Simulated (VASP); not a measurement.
Input:

```
VSi2
1.0
    4.52990     0.00000     0.00000
   -2.26495     3.92301     0.00000
    0.00000     0.00000     6.31989
V Si
3 6
Cartesian
  3.39743   1.96150   2.10663
  0.00000   3.92301   0.00000
  1.13248   1.96150   4.21326
  2.26495   2.64657   0.00000
 -1.15953   3.28479   4.21326
  1.10542   0.63822   2.10663
  0.00000   1.27643   0.00000
  3.42448   0.63822   4.21326
  1.15953   3.28479   2.10663
```

Method: r2SCAN meta-GGA, VASP's PBE PAW potentials (set 64) (plane waves; VASP 6.6.1). Numerical set-up: 400 eV cut-off, 9×9×6 Γ-centred mesh, tetrahedra with Blöchl corrections, potentials V_sv Si.

The run has a spin-polarised start.

Predict the cell moment, energy per atom (σ→0), band gap (over mesh and band path) with the smallest direct gap where there is one.

The band gap (over mesh and band path) is none (metal, semimetal or under 0.01 eV) and the cell moment is 0.63 μB. The energy per atom (σ→0) is -1063.2 kJ/mol of atoms.

Give the moment on each site (PAW-sphere projection).

```csv
site,moment (μB)
V1,0.21
V2,0.21
V3,0.21
Si4,-0.01
Si5,-0.01
Si6,-0.01
Si7,-0.01
Si8,-0.01
Si9,-0.01
```

Total energies compare only between runs with the same potentials, cut-off and functional.

The structure comes from a computed database's VSi2 entry (P6_422); how it stands against other phases isn't given here. It was relaxed first.
